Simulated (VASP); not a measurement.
# BePd (F-43m) in VASP: further runs

Runs on BePd. Level: PBE. Tasks: single point, relaxation of cell and atoms.

Program: VASP 6.6.1. These are calculated values, not measurements. Logs are shortened: lines on timing, memory, paths and dates and some standing lists are left out, and cuts for length are marked.

### Step 1. The cell of the first run

The structure is cubic, space group F-43m (No. 216). The conventional cell has a = 4.991 Å, b = 4.991 Å, c = 4.991 Å, α = 90.00°, β = 90.00°, γ = 90.00°. Within 2.9 Å of Be (site symmetry -43m) lie 4 Pd at 2.16 Å. Within 2.9 Å of Pd (site symmetry -43m) lie 4 Be at 2.16 Å.

### Step 2. Single point, PBE

The input, INCAR:

```
SYSTEM = BePd
ALGO     = Normal         ! electronic algorithm
EDIFF    = 1E-6           ! SCF threshold, eV
ENCUT    = 600            ! plane-wave cutoff, eV
GGA      = PE             ! functional
GGA_COMPAT= .FALSE.      
ISIF     = 2              ! what is computed and relaxed
ISMEAR   = 0              ! smearing method
LASPH    = .TRUE.         ! aspherical terms in the spheres
LCHARG   = .FALSE.        ! write CHGCAR
LREAL    = .FALSE.        ! projectors in reciprocal space
LWAVE    = .FALSE.        ! write WAVECAR
NBANDS   = 13             ! bands
NELM     = 120            ! most SCF steps
PREC     = Accurate       ! precision mode
SIGMA    = 0.1            ! smearing width, eV
```

The input, KPOINTS:

```
k-points
0
G
  8 8 8
  0 0 0
```

The input, POSCAR:

```
BePd
1.0
    0.0000000000      2.4955312848      2.4955312848
    2.4955312848      0.0000000000      2.4955312848
    2.4955312848      2.4955312848      0.0000000000
Be Pd
1 1
Direct
    0.0000000000      0.0000000000      0.0000000000
    0.2500000000      0.2500000000      0.2500000000
```

Potentials or basis: VASP PAW PBE potentials, release 64 (Be, Pd).

Run with:

```sh
> cat potpaw_PBE.64/Be/POTCAR potpaw_PBE.64/Pd/POTCAR > POTCAR
> mpirun -np 1 vasp_std > vasp.out
```

OUTCAR:

```text
SYSTEM = BePd
   EDIFF = 1E-6
   ENCUT = 600
   GGA = PE
   ISIF = 2
   ISMEAR = 0
   LASPH = .TRUE.
   LREAL = .FALSE.
   NELM = 120
   PREC = Accurate

 ion  position               nearest neighbor table
   1  0.000  0.000  0.000-   2 2.16   2 2.16   2 2.16   2 2.16
   2  0.250  0.250  0.250-   1 2.16   1 2.16   1 2.16   1 2.16

  LATTYP: Found a face centered cubic cell.
 ALAT       =     4.9910625696

  Lattice vectors:

 A1 = (   0.0000000000,   2.4955312848,   2.4955312848)
 A2 = (   2.4955312848,   0.0000000000,   2.4955312848)
 A3 = (   2.4955312848,   2.4955312848,   0.0000000000)

Analysis of symmetry for initial positions (statically):
=====================================================================
 Subroutine PRICEL returns:
 Original cell was already a primitive cell.

 Routine SETGRP: Setting up the symmetry group for a
 face centered cubic supercell.

 Subroutine GETGRP returns: Found 24 space group operations
 (whereof 24 operations were pure point group operations)
 out of a pool of 48 trial point group operations.

The static configuration has the point symmetry T_d .

Analysis of symmetry for dynamics (positions and initial velocities):
=====================================================================
 Subroutine PRICEL returns:
 Original cell was already a primitive cell.

 Routine SETGRP: Setting up the symmetry group for a
 face centered cubic supercell.

 Subroutine GETGRP returns: Found 24 space group operations
 (whereof 24 operations were pure point group operations)
 out of a pool of 48 trial point group operations.

The dynamic configuration has the point symmetry T_d .

 Subroutine INISYM returns: Found 24 space group operations
 (whereof 24 operations are pure point group operations),
 and found     1 'primitive' translations

----------------------------------------------------------------------------------------

                                     Primitive cell

  volume of cell :      31.0827

  direct lattice vectors                    reciprocal lattice vectors
     0.000000000  2.495531285  2.495531285    -0.200358137  0.200358137  0.200358137
     2.495531285  0.000000000  2.495531285     0.200358137 -0.200358137  0.200358137
     2.495531285  2.495531285  0.000000000     0.200358137  0.200358137 -0.200358137

  length of vectors
     3.529214188  3.529214188  3.529214188     0.347030474  0.347030474  0.347030474

  position of ions in fractional coordinates (direct lattice)
     0.000000000  0.000000000  0.000000000
     0.250000000  0.250000000  0.250000000

  ion indices of the primitive-cell ions
   primitive index   ion index
                 1           1
                 2           2

----------------------------------------------------------------------------------------

 KPOINTS: k-points

Automatic generation of k-mesh.
 Grid dimensions read from file:
 generate k-points for:    8    8    8

 Generating k-lattice:

  Cartesian coordinates                     Fractional coordinates (reciprocal lattice)
    -0.025044767  0.025044767  0.025044767     0.125000000  0.000000000  0.000000000
     0.025044767 -0.025044767  0.025044767     0.000000000  0.125000000  0.000000000
     0.025044767  0.025044767 -0.025044767     0.000000000  0.000000000  0.125000000

  Length of vectors
     0.043378809  0.043378809  0.043378809

  Shift w.r.t. Gamma in fractional coordinates (k-lattice)
     0.000000000  0.000000000  0.000000000

 Subroutine IBZKPT returns following result:
 ===========================================

 Found     29 irreducible k-points:

 Following reciprocal coordinates:
            Coordinates               Weight
  0.000000  0.000000  0.000000      1.000000
  0.125000  0.000000  0.000000      8.000000
  0.250000  0.000000  0.000000      8.000000
  0.375000  0.000000  0.000000      8.000000
  0.500000  0.000000  0.000000      4.000000
  0.125000  0.125000  0.000000      6.000000
[... 16 lines left out ...]
  0.500000  0.250000  0.125000     48.000000
 -0.375000  0.250000  0.125000     24.000000
 [... further k-points ...]
   k-points           NKPTS =     29   k-points in BZ     NKDIM =     29   number of bands    NBANDS=     13
   number of dos      NEDOS =    301   number of ions     NIONS =      2
   total plane-waves  NPLWV =  21952
   dimension x,y,z NGX =    28 NGY =   28 NGZ =   28
   dimension x,y,z NGXF=    56 NGYF=   56 NGZF=   56
   ions per type =               1   1
   NGX,Y,Z   is equivalent  to a cutoff of  13.19, 13.19, 13.19 a.u.
   NGXF,Y,Z  is equivalent  to a cutoff of  26.38, 26.38, 26.38 a.u.
 SYSTEM =  BePd
   PREC   = accura    normal or accurate (medium, high low for compatibility)
   ISTART =      0    job   : 0-new  1-cont  2-samecut
   ICHARG =      2    charge: 1-file 2-atom 10-const
   ISPIN  =      1    spin polarized calculation?
   LNONCOLLINEAR =      F non collinear calculations
   LSORBIT =      F    spin-orbit coupling
   LASPH  =      T    aspherical Exc in radial PAW
   ENCUT  =  600.0 eV  44.10 Ry    6.64 a.u.   7.05  7.05  7.05*2*pi/ulx,y,z
   NELM   =    120;   NELMIN=  2; NELMDL= -5     # of ELM steps
   EDIFF  = 0.1E-05   stopping-criterion for ELM
   LREAL  =      F    real-space projection
   EDIFFG = 0.1E-04   stopping-criterion for IOM
   NSW    =      0    number of steps for IOM
   IBRION =     -1    ionic relax: 0-MD 1-quasi-New 2-CG
   NFREE  =      0    steps in history (QN), initial steepest desc. (CG)
   ISIF   =      2    stress and relaxation
   ISYM   =      2    0-nonsym 1-usesym 2-fastsym
   POTIM  = 0.5000    time-step for ionic-motion
   TEBEG  =    0.0;   TEEND  =   0.0 temperature during run
   PSTRESS=    0.0 pullay stress
   NELECT =      12.0000    total number of electrons
   NUPDOWN=      -1.0000    fix difference up-down
   EMIN   =  10.00;   EMAX   =-10.00  energy-range for DOS
   EFERMI =   0.00;   METHOD = LEGACY
   ISMEAR =     0;   SIGMA  =   0.10  broadening in eV -4-tet -1-fermi 0-gaus
   EFERMI_NEDOS =   21; number of points for ismear=-14 and -15
   IALGO  =     38    algorithm
   IMIX   =      4    mixing-type and parameters
     AMIX     =   0.40;   BMIX     =  1.00
     AMIX_MAG =   1.60;   BMIX_MAG =  1.00
  volume/ion in A,a.u.               =      15.54       104.88
  Fermi-wavevector in a.u.,A,eV,Ry     =   1.192053  2.252654 19.333747  1.420990
  Thomas-Fermi vector in A             =   2.328100
   LORBIT       =      0    0 simple, 1 ext, 2 COOP (PROOUT), +10 PAW based schemes
   GGA     = PE    functional components
   LHFCALC =     F    Hartree Fock is set to
   AEXX    =    0.0000 exact exchange contribution
   IVDW    =     0    specifies the selected vdW correction
   LEPSILON=     F    determine dielectric tensor
   LRPA    =     F    only Hartree local field effects (RPA)
 non-spin polarized calculation
 Gauss-broadening in eV      SIGMA  =   0.10
  energy-cutoff  :      600.00
  volume of cell :       31.08
 maximum number of plane-waves:      1056
   NGX = 15   NGY = 15   NGZ = 15

 number of electron      11.9999998 magnetization

 Free energy of the ion-electron system (eV)
  ---------------------------------------------------
  ext. energy  EPLUGINS =         0.00000000
  ---------------------------------------------------
  free energy    TOTEN  =        -8.41945048 eV

  energy without entropy =       -8.41517340  energy(sigma->0) =       -8.41731194

 E-fermi :   5.3021     XC(G=0): -10.4753

 val. band max:        5.0902880434   @ k =  -0.3750   0.3750   0.0000
 cond. band min:       5.3170615171   @ k =  -0.3750   0.2500   0.1250
 fundamental gap:      0.2267734737
 Fermi energy:         5.3020962689

 k-point     1 :       0.0000    0.0000    0.0000
  band No.  band energies     occupation
      1      -1.5619      2.00000
      2       1.4035      2.00000
      3       1.4035      2.00000
      4       1.4035      2.00000
      5       2.7419      2.00000
      6       2.7419      2.00000
      7      14.4334      0.00000
      8      14.4334      0.00000
      9      14.4334      0.00000
     10      17.1847      0.00000
     11      17.3597      0.00000
     12      17.3597      0.00000
     13      17.3597      0.00000

 k-point     2 :       0.1250    0.0000    0.0000
  band No.  band energies     occupation
      1      -1.2871      2.00000
      2       1.3907      2.00000
      3       1.4830      2.00000
      4       1.4830      2.00000
      5       2.7199      2.00000
      6       2.7199      2.00000
      7      12.7386      0.00000
      8      13.9459      0.00000
      9      13.9459      0.00000
     10      17.1870      0.00000
     11      17.4457      0.00000
     12      17.8600      0.00000
     13      17.8600      0.00000

 k-point     3 :       0.2500    0.0000    0.0000
  band No.  band energies     occupation
      1      -0.5472      2.00000
      2       1.4500      2.00000
      3       1.6287      2.00000
      4       1.6287      2.00000
      5       2.7418      2.00000
      6       2.7418      2.00000
      7       9.7129      0.00000
      8      13.0064      0.00000
      9      13.0064      0.00000
     10      16.6250      0.00000
     11      18.2543      0.00000
     12      18.3945      0.00000
     13      18.3945      0.00000

 k-point     4 :       0.3750    0.0000    0.0000
  band No.  band energies     occupation
      1       0.1868      2.00000
      2       1.6810      2.00000
      3       1.6810      2.00000
      4       2.0434      2.00000
      5       2.9062      2.00000
      6       2.9062      2.00000
      7       6.8091      0.00000
      8      12.1550      0.00000
      9      12.1550      0.00000
     10      16.1453      0.00000
     11      18.3134      0.00000
     12      18.3134      0.00000
     13      19.2201      0.00000

 k-point     5 :       0.5000    0.0000    0.0000
  band No.  band energies     occupation
      1       0.3805      2.00000
      2       1.6756      2.00000
      3       1.6756      2.00000
      4       3.0190      2.00000
      5       3.0190      2.00000
      6       3.0773      2.00000
      7       5.0270      1.99990
      8      11.8033      0.00000
      9      11.8033      0.00000
     10      15.9715      0.00000
     11      18.2129      0.00000
     12      18.2129      0.00000
     13      19.6662      0.00000
[... 257 lines left out ...]
 k-point    22 :       0.3750    0.2500    0.1250
  band No.  band energies     occupation
      1       0.0489      2.00000
      2       1.2634      2.00000
      3       1.7548      2.00000
      4       1.9682      2.00000
      5       2.5968      2.00000
      6       3.0480      2.00000
      7       9.4715      0.00000
      8      10.2035      0.00000
      9      12.2631      0.00000
     10      16.3599      0.00000
     11      16.9293      0.00000
     12      19.3410      0.00000
     13      20.7514      0.00000

 k-point    23 :       0.5000    0.2500    0.1250
  band No.  band energies     occupation
      1       0.6760      2.00000
      2       1.4753      2.00000
      3       1.7072      2.00000
      4       2.1684      2.00000
      5       2.8229      2.00000
      6       3.5289      2.00000
      7       7.1080      0.00000
      8       9.5491      0.00000
      9      11.0700      0.00000
     10      15.9368      0.00000
     11      18.0662      0.00000
     12      19.6289      0.00000
     13      20.8066      0.00000

 k-point    24 :      -0.3750    0.2500    0.1250
  band No.  band energies     occupation
      1       0.8147      2.00000
      2       1.5119      2.00000
      3       1.9057      2.00000
      4       2.2884      2.00000
      5       2.9010      2.00000
      6       4.4725      2.00000
      7       5.3171      0.83239
      8       9.6139      0.00000
      9      10.3445      0.00000
     10      15.7630      0.00000
     11      18.5642      0.00000
     12      19.9094      0.00000
     13      20.9363      0.00000

 [... further k-points ...]

------------------------ aborting loop because EDIFF is reached ----------------------------------------

  FORCE on cell =-STRESS in cart. coord.  units (eV):
  Direction    XX          YY          ZZ          XY          YZ          ZX
  --------------------------------------------------------------------------------------
  -------------------------------------------------------------------------------------
  Total        0.0282970      0.0282970      0.0282970     -0.0000000      0.0000000     -0.0000000
  in kB        1.4585833      1.4585833      1.4585833     -0.0000000      0.0000000     -0.0000000
  external PRESSURE =       1.4585833 kB  Pullay stress =       0.0000000 kB

 VOLUME and BASIS-vectors are now :
 -----------------------------------------------------------------------------
  energy-cutoff  :      600.00
  volume of cell :       31.08
      direct lattice vectors                 reciprocal lattice vectors
     0.000000000  2.495531285  2.495531285    -0.200358137  0.200358137  0.200358137
     2.495531285  0.000000000  2.495531285     0.200358137 -0.200358137  0.200358137
     2.495531285  2.495531285  0.000000000     0.200358137  0.200358137 -0.200358137

 POSITION                                       TOTAL-FORCE (eV/Angst)
 -----------------------------------------------------------------------------------
      0.00000      0.00000      0.00000        -0.000000     -0.000000     -0.000000
      1.24777      1.24777      1.24777         0.000000      0.000000      0.000000
 -----------------------------------------------------------------------------------
    total drift:                               -0.000000     -0.000000      0.000000

  FREE ENERGIE OF THE ION-ELECTRON SYSTEM (eV)
  ---------------------------------------------------
  free  energy   TOTEN  =        -8.4194504751 eV

  energy  without entropy=       -8.4151733964  energy(sigma->0) =       -8.41731194
```

Wall time 8.9 s (1 thread of AMD EPYC 7R13 (Zen 3), shared host); peak memory 0.13 GiB.

Results:

```yaml
Free_energy: -8.4195 eV
Pressure: 0.1 GPa
Band_gap_on_the_k_mesh: zero (bands 6 and 7 overlap by 0.60 eV)
```

### Step 3. Relaxation of cell and atoms, PBE

This run uses another cell than the first one, of 14.62 Å³/atom.

The input, INCAR:

```
SYSTEM = BePd
ALGO = Normal
EDIFF = 1E-7
EDIFFG = -0.03
ENCUT = 600
GGA = PE
GGA_COMPAT = .FALSE.
IBRION = 2
ISIF = 3
ISMEAR = 0
LASPH = .TRUE.
LCHARG = .FALSE.
LREAL = .FALSE.
LWAVE = .FALSE.
NELM = 120
NELMIN = 4
NSW = 60
PREC = Accurate
SIGMA = 0.1
```

KPOINTS is that of step 2.

The input, POSCAR:

```
BePd
1.0
    0.0000000000      2.4450000000      2.4450000000
    2.4450000000      0.0000000000      2.4450000000
    2.4450000000      2.4450000000      0.0000000000
Be Pd
1 1
Direct
    0.0000000000      0.0000000000      0.0000000000
    0.2500000000      0.2500000000      0.2500000000
```

Potentials or basis: VASP PAW PBE potentials, release 64 (Be, Pd).

Run with:

```sh
> cat potpaw_PBE.64/Be/POTCAR potpaw_PBE.64/Pd/POTCAR > POTCAR
> mpirun -np 1 vasp_std > vasp.out
```

Run time: 23 s. Hardware: 1 thread of AMD EPYC 7R13 (Zen 3), shared host; peak memory 0.13 GiB.

It converged, with:

| Property | Result |
| --- | --- |
| Free energy | -8.4187 eV |
| Relaxed volume | 15.56 Å³/atom |
| Relaxed cell | a = 3.531 Å, b = 3.531 Å, c = 3.531 Å, α = 60.00°, β = 60.00°, γ = 60.00° |
| Space group after relaxing (to 0.1 Å) | F-43m (No. 216) |
| Energy gained by relaxing | 16.8 meV/atom |
| Ionic steps | 3 |
| Pressure after relaxing | 0.0 GPa |
| Band gap on the k mesh | zero (bands 6 and 7 overlap by 0.60 eV) |

The path:
| step | energy change (eV) | largest force (eV/Å) | pressure (GPa) | volume (Å³) |
| --- | --- | --- | --- | --- |
| 1 | 0.0000 | 0.0000 | 6.00 | 29.23 |
| 2 | -0.0317 | 0.0000 | -1.22 | 31.61 |
| 3 | -0.0336 | 0.0000 | 0.02 | 31.13 |

Final structure:
```
Be Pd
1.0
     0.00000    2.49670    2.49670
     2.49670    0.00000    2.49670
     2.49670    2.49670    0.00000
Be Pd
1 1
Direct
  0.00000 0.00000 0.00000
  0.25000 0.25000 0.25000
```

Levels at points of the mesh, in eV from the Fermi level:
```
           k point  band 3  band 4  band 5  band 6  band 7  band 8  band 9  band 10
(0.00, 0.00, 0.00)   -3.89   -3.89   -2.56   -2.56    9.12    9.12    9.12    11.87
(0.50, 0.00, 0.00)   -3.62   -2.28   -2.28   -2.22   -0.28    6.50    6.50    10.67
(0.50, 0.50, 0.00)   -2.49   -2.49   -2.12   -0.44    0.87    3.02    3.02     9.74
```

The gap in the log of VASP goes by the Fermi energy; the results here count the filled bands.